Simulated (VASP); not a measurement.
# Au4Br in VASP: single point with PBE

Aim: the single point of Au4Br with PBE.

Program: VASP 6.6.1. These are calculated values, not measurements. Logs are shortened: lines on timing, memory, paths and dates and some standing lists are left out, and cuts for length are marked.

### 1 The cell of the first run

The cell holds a slab with vacuum, 5 atoms: a = 2.885 Å, b = 2.885 Å, c = 23.870 Å, α = 90.00°, β = 90.00°, γ = 90.00°.

### 2 Single point, PBE

The input, INCAR:

```
PREC     = Accurate       # precision mode
ENCUT    = 520            # plane-wave cutoff, eV
EDIFF    = 1E-6           # SCF threshold, eV
ISMEAR   = -1             # smearing method
SIGMA    = 0.1            # smearing width, eV
LREAL    = F              # projectors in reciprocal space
LASPH    = T              # aspherical terms in the spheres
NELM     = 60             # most SCF steps
ALGO     = Normal         # electronic algorithm
ISIF     = 2              # what is computed and relaxed
LWAVE    = F              # write WAVECAR
LCHARG   = F              # write CHGCAR
LDIPOL   = T            
IDIPOL   = 3            
DIPOL    = 0.5 0.5 0.521
GGA      = PE             # functional
NBANDS   = 34             # bands
```

The input, KPOINTS:

```
Automatic mesh
0
Gamma
  11 11 1
```

The input, POSCAR:

```
Au4Br
1.0
    2.8849956672      0.0000000000      0.0000000000
    0.0000000000      2.8849956672      0.0000000000
    0.0000000000      0.0000000000     23.8703553925
Au Br
4 1
Direct
    0.5000000000      0.5000000000      0.3351437324
    0.0000000000      0.0000000000      0.4206053842
    0.5000000000      0.5000000000      0.5103371443
    0.0000000000      0.0000000000      0.5984663074
    0.5000000000      0.5000000000      0.7388265875
```

Potentials or basis: VASP PAW PBE potentials, release 64 (Au, Br).

Started as:

```bash
cat potpaw_PBE.64/Au/POTCAR potpaw_PBE.64/Br/POTCAR > POTCAR
mpirun -np 1 vasp_std > vasp.out
```

OUTCAR:

```text
PREC = Accurate
   ENCUT = 520
   EDIFF = 1E-6
   ISMEAR = -1
   LREAL = F
   LASPH = T
   NELM = 60
   ISIF = 2
   GGA = PE

 ion  position               nearest neighbor table
   1  0.500  0.500  0.335-   2 2.88   2 2.88   2 2.88   2 2.88
   2  0.000  0.000  0.421-   1 2.88   1 2.88   1 2.88   1 2.88   3 2.96   3 2.96   3 2.96   3 2.96

   3  0.500  0.500  0.510-   4 2.93   4 2.93   4 2.93   4 2.93   2 2.96   2 2.96   2 2.96   2 2.96

   4  0.000  0.000  0.598-   3 2.93   3 2.93   3 2.93   3 2.93
   5  0.500  0.500  0.739-

  LATTYP: Found a simple tetragonal cell.
 ALAT       =     2.8849956672
 C/A-ratio  =     8.2739657684

  Lattice vectors:

 A1 = (   2.8849956672,   0.0000000000,   0.0000000000)
 A2 = (   0.0000000000,   2.8849956672,   0.0000000000)
 A3 = (   0.0000000000,   0.0000000000,  23.8703553925)

Analysis of symmetry for initial positions (statically):
=====================================================================
 Subroutine PRICEL returns:
 Original cell was already a primitive cell.

 Routine SETGRP: Setting up the symmetry group for a
 simple tetragonal supercell.

 Subroutine GETGRP returns: Found  8 space group operations
 (whereof  8 operations were pure point group operations)
 out of a pool of 16 trial point group operations.

The static configuration has the point symmetry C_4v.

Analysis of symmetry for dynamics (positions and initial velocities):
=====================================================================
 Subroutine PRICEL returns:
 Original cell was already a primitive cell.

 Routine SETGRP: Setting up the symmetry group for a
 simple tetragonal supercell.

 Subroutine GETGRP returns: Found  8 space group operations
 (whereof  8 operations were pure point group operations)
 out of a pool of 16 trial point group operations.

The dynamic configuration has the point symmetry C_4v.

 Subroutine INISYM returns: Found  8 space group operations
 (whereof  8 operations are pure point group operations),
 and found     1 'primitive' translations

----------------------------------------------------------------------------------------

                                     Primitive cell

  volume of cell :     198.6777

  direct lattice vectors                    reciprocal lattice vectors
     2.884995667  0.000000000  0.000000000     0.346620971  0.000000000  0.000000000
     0.000000000  2.884995667  0.000000000     0.000000000  0.346620971  0.000000000
     0.000000000  0.000000000 23.870355392     0.000000000  0.000000000  0.041892967

  length of vectors
     2.884995667  2.884995667 23.870355392     0.346620971  0.346620971  0.041892967

  position of ions in fractional coordinates (direct lattice)
     0.500000000  0.500000000  0.335143732
     0.000000000  0.000000000  0.420605384
     0.500000000  0.500000000  0.510337144
     0.000000000  0.000000000  0.598466307
     0.500000000  0.500000000  0.738826588

  ion indices of the primitive-cell ions
   primitive index   ion index
                 1           1
                 2           2
                 3           3
                 4           4
                 5           5

----------------------------------------------------------------------------------------

 KPOINTS: Automatic mesh

Automatic generation of k-mesh.
 Grid dimensions read from file:
 generate k-points for:   11   11    1

 Generating k-lattice:

  Cartesian coordinates                     Fractional coordinates (reciprocal lattice)
     0.031510997  0.000000000  0.000000000     0.090909091  0.000000000  0.000000000
     0.000000000  0.031510997  0.000000000     0.000000000  0.090909091  0.000000000
     0.000000000  0.000000000  0.041892967     0.000000000  0.000000000  1.000000000

  Length of vectors
     0.031510997  0.031510997  0.041892967

  Shift w.r.t. Gamma in fractional coordinates (k-lattice)
     0.000000000  0.000000000  0.000000000

 Subroutine IBZKPT returns following result:
 ===========================================

 Found     21 irreducible k-points:

 Following reciprocal coordinates:
            Coordinates               Weight
  0.000000  0.000000  0.000000      1.000000
  0.090909  0.000000  0.000000      4.000000
  0.181818  0.000000  0.000000      4.000000
  0.272727  0.000000  0.000000      4.000000
  0.363636  0.000000  0.000000      4.000000
  0.454545  0.000000  0.000000      4.000000
[... 13 lines left out ...]
  0.454545  0.363636  0.000000      8.000000
  0.454545  0.454545  0.000000      4.000000
   k-points           NKPTS =     21   k-points in BZ     NKDIM =     21   number of bands    NBANDS=     34
   number of dos      NEDOS =    301   number of ions     NIONS =      5
   total plane-waves  NPLWV = 103680
   dimension x,y,z NGX =    24 NGY =   24 NGZ =  180
   dimension x,y,z NGXF=    48 NGYF=   48 NGZF=  360
   ions per type =               4   1
   NGX,Y,Z   is equivalent  to a cutoff of  13.83, 13.83, 12.54 a.u.
   NGXF,Y,Z  is equivalent  to a cutoff of  27.66, 27.66, 25.07 a.u.
 SYSTEM =  unknown system
   PREC   = accura    normal or accurate (medium, high low for compatibility)
   ISTART =      0    job   : 0-new  1-cont  2-samecut
   ICHARG =      2    charge: 1-file 2-atom 10-const
   ISPIN  =      1    spin polarized calculation?
   LNONCOLLINEAR =      F non collinear calculations
   LSORBIT =      F    spin-orbit coupling
   LASPH  =      T    aspherical Exc in radial PAW
   ENCUT  =  520.0 eV  38.22 Ry    6.18 a.u.   5.36  5.36 44.38*2*pi/ulx,y,z
   NELM   =     60;   NELMIN=  2; NELMDL= -5     # of ELM steps
   EDIFF  = 0.1E-05   stopping-criterion for ELM
   LREAL  =      F    real-space projection
   EDIFFG = 0.1E-04   stopping-criterion for IOM
   NSW    =      0    number of steps for IOM
   IBRION =     -1    ionic relax: 0-MD 1-quasi-New 2-CG
   NFREE  =      0    steps in history (QN), initial steepest desc. (CG)
   ISIF   =      2    stress and relaxation
   ISYM   =      2    0-nonsym 1-usesym 2-fastsym
   POTIM  = 0.5000    time-step for ionic-motion
   TEBEG  =    0.0;   TEEND  =   0.0 temperature during run
   PSTRESS=    0.0 pullay stress
   NELECT =      51.0000    total number of electrons
   NUPDOWN=      -1.0000    fix difference up-down
   EMIN   =  10.00;   EMAX   =-10.00  energy-range for DOS
   EFERMI =   0.00;   METHOD = LEGACY
   ISMEAR =    -1;   SIGMA  =   0.10  broadening in eV -4-tet -1-fermi 0-gaus
   EFERMI_NEDOS =   21; number of points for ismear=-14 and -15
   IALGO  =     38    algorithm
   IMIX   =      4    mixing-type and parameters
     AMIX     =   0.40;   BMIX     =  1.00
     AMIX_MAG =   1.60;   BMIX_MAG =  1.00
  volume/ion in A,a.u.               =      39.74       268.15
  Fermi-wavevector in a.u.,A,eV,Ry     =   1.040435  1.966138 14.728388  1.082506
  Thomas-Fermi vector in A             =   2.175011
   LORBIT       =      0    0 simple, 1 ext, 2 COOP (PROOUT), +10 PAW based schemes
   GGA     = PE    functional components
   LHFCALC =     F    Hartree Fock is set to
   AEXX    =    0.0000 exact exchange contribution
   IVDW    =     0    specifies the selected vdW correction
   LEPSILON=     F    determine dielectric tensor
   LRPA    =     F    only Hartree local field effects (RPA)
 non-spin polarized calculation
  energy-cutoff  :      520.00
  volume of cell :      198.68
 maximum number of plane-waves:      5397
 NGX is ok and might be reduce to    24
   NGX = 11   NGY = 11   NGZ = 89

 number of electron      51.0000001 magnetization

 dipolmoment           0.000000      0.000000      0.039354 electrons x Angstroem

 Free energy of the ion-electron system (eV)
  ---------------------------------------------------
  ext. energy  EPLUGINS =         0.00000000
  ---------------------------------------------------
  free energy    TOTEN  =       -13.51957199 eV

  energy without entropy =      -13.45796553  energy(sigma->0) =      -13.48876876

 E-fermi :   0.6200     XC(G=0):  -6.3272

 val. band max:        0.5704062448   @ k =   0.3636   0.0000   0.0000
 cond. band min:       0.7159713796   @ k =   0.4545   0.2727   0.0000
 fundamental gap:      0.1455651348
 Fermi energy:         0.6199866586

 k-point     1 :       0.0000    0.0000    0.0000
  band No.  band energies     occupation
      1     -15.4516      2.00000
      2      -8.2377      2.00000
      3      -6.8337      2.00000
      4      -5.7800      2.00000
      5      -5.5480      2.00000
      6      -5.5379      2.00000
[... 26 lines left out ...]
     33       8.0971      0.00000
     34       9.7637      0.00000

 k-point     2 :       0.0909    0.0000    0.0000
  band No.  band energies     occupation
      1     -15.3621      2.00000
      2      -8.0552      2.00000
      3      -6.6769      2.00000
      4      -5.6607      2.00000
      5      -5.4353      2.00000
      6      -5.4025      2.00000
[... 26 lines left out ...]
     33       8.1342      0.00000
     34       9.6678      0.00000

 k-point     3 :       0.1818    0.0000    0.0000
  band No.  band energies     occupation
      1     -15.1076      2.00000
      2      -7.5458      2.00000
      3      -6.3087      2.00000
      4      -5.4458      2.00000
      5      -5.2286      2.00000
      6      -5.0190      2.00000
[... 26 lines left out ...]
     33       7.9018      0.00000
     34       9.1865      0.00000
[... 593 lines left out ...]
 k-point    20 :       0.4545    0.3636    0.0000
  band No.  band energies     occupation
      1     -12.9887      2.00000
      2      -5.4926      2.00000
      3      -5.4080      2.00000
      4      -5.2556      2.00000
      5      -5.2271      2.00000
      6      -4.6161      2.00000
[... 26 lines left out ...]
     33       8.0067      0.00000
     34       8.8840      0.00000

 k-point    21 :       0.4545    0.4545    0.0000
  band No.  band energies     occupation
      1     -12.7293      2.00000
      2      -5.6652      2.00000
      3      -5.5903      2.00000
      4      -5.3450      2.00000
      5      -5.3414      2.00000
      6      -4.7749      2.00000
[... 26 lines left out ...]
     33       7.4060      0.00000
     34       7.9612      0.00000

------------------------ aborting loop because EDIFF is reached ----------------------------------------

 vacuum level on the upper side and lower side of the slab       (xc-potential included)         0.410        -0.427

  FORCE on cell =-STRESS in cart. coord.  units (eV):
  Direction    XX          YY          ZZ          XY          YZ          ZX
  --------------------------------------------------------------------------------------
  -------------------------------------------------------------------------------------
  Total       -0.2483700     -0.2483700      0.4755297      0.0000000      0.0000000      0.0000000
  in kB       -2.0029058     -2.0029058      3.8347672      0.0000000      0.0000000      0.0000000
  external PRESSURE =      -0.0570148 kB  Pullay stress =       0.0000000 kB

 VOLUME and BASIS-vectors are now :
 -----------------------------------------------------------------------------
  energy-cutoff  :      520.00
  volume of cell :      198.68
      direct lattice vectors                 reciprocal lattice vectors
     2.884995667  0.000000000  0.000000000     0.346620971  0.000000000  0.000000000
     0.000000000  2.884995667  0.000000000     0.000000000  0.346620971  0.000000000
     0.000000000  0.000000000 23.870355392     0.000000000  0.000000000  0.041892967

 POSITION                                       TOTAL-FORCE (eV/Angst)
 -----------------------------------------------------------------------------------
      1.44250      1.44250      8.00000         0.000000     -0.000000     -0.269785
      0.00000      0.00000     10.04000         0.000000      0.000000      0.275285
      1.44250      1.44250     12.18193         0.000000      0.000000      0.001745
      0.00000      0.00000     14.28560         0.000000      0.000000     -0.007383
      1.44250      1.44250     17.63605         0.000000     -0.000000      0.000138
 -----------------------------------------------------------------------------------
    total drift:                                0.000000      0.000000      0.000363

  FREE ENERGIE OF THE ION-ELECTRON SYSTEM (eV)
  ---------------------------------------------------
  free  energy   TOTEN  =       -13.5195719889 eV

  energy  without entropy=      -13.4579655320  energy(sigma->0) =      -13.48876876

 vacuum level on the upper side and lower side of the slab         6.536         5.681
```

Run time: 2.9 min. Hardware: 1 thread of Intel Xeon Platinum 8375C at 2.90GHz (Ice Lake), shared host; peak memory 0.37 GiB.

Results:

```yaml
Free_energy: -13.5196 eV
Largest_force: 0.275 eV/Å
Band_gap_on_the_k_mesh: zero (an odd number of electrons rules out a gap without spin polarisation)
```

Forces on the atoms (eV/Å):
```
Au   0.000  0.000 -0.270
Au   0.000  0.000  0.275
Au   0.000  0.000  0.002
Au   0.000  0.000 -0.007
Br   0.000  0.000  0.000
```

Caveat: spin-orbit coupling is left out, which moves the levels of the heavy elements; an odd number of electrons without spin polarisation forces a metal; a magnetic or distorted state may lie lower.

The gap in the log of VASP goes by the Fermi energy; the results here count the filled bands.